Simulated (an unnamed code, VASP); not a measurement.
Two plane-wave programs on ScB2N3

```
CELL_PARAMETERS angstrom
2.96352 0.00000 0.00000
-1.48176 2.56649 0.00000
0.00000 0.00000 7.60357
ATOMIC_POSITIONS crystal
Sc 0.00000 0.00000 0.00000
B 0.33333 0.66667 0.66182
B 0.66667 0.33333 0.33818
N 0.33333 0.66667 0.20811
N 0.00000 0.00000 0.50000
N 0.66667 0.33333 0.79189
```

Change from the starting cell: species swapped into the NaNi2O3 type (P-3m1, No. 164).

Alike in both runs: task relaxation of cell and atoms; functional PBE; k mesh 6 × 6 × 2; occupations gaussian, width 0.1 eV; no spin polarisation.

|  | VASP | unnamed code |
| --- | --- | --- |
| version | VASP 6.6.1 | unnamed code |
| potentials or method | VASP PAW PBE potentials, release 64 (Sc_sv, B, N) | scalar-relativistic, plane waves, PAW |
| plane-wave cutoff (eV) | 600 | 420 |
| valence electrons in the cell | 32 | 32 |

```csv
,VASP,unnamed code,unnamed code less VASP
"gap on the k mesh at the Fermi level, each at its own relaxed structure (eV)",none,none,-
relaxed volume (Å³/atom),7.39,7.37,-0.024
relaxed cell length with the largest relative difference (Å),6.784,6.775,-0.0091
energy change over the relaxation (meV/atom),-384,-388,-3.4
```

A gap of «none» marks a metal or a gap that the smearing closes.

Caveats: the k mesh is coarse (spacing up to 0.41 Å⁻¹), so the values aren't converged; the volume moved by over 15 % (VASP).

Run times:

|  | VASP | unnamed code |
| --- | --- | --- |
| wall time | not given | 25 s |
| run on | 1 core | 1 thread |
| processor | Intel Xeon 6975P-C (Granite Rapids) | Arm Neoverse N1 |
| launch command | `mpirun -np 1 vasp_std > vasp.out` | `dft run input.yaml --threads 1 --pin off --max-ram 2560MiB --backend cpu --events-out ev --progress --plain --runs-dir out` |

Each run was timed once on a shared host, so it is rough. The unnamed code's time covers its whole relaxation, of 9 steps. The unnamed code was a development build. These times show the scale of the cost.
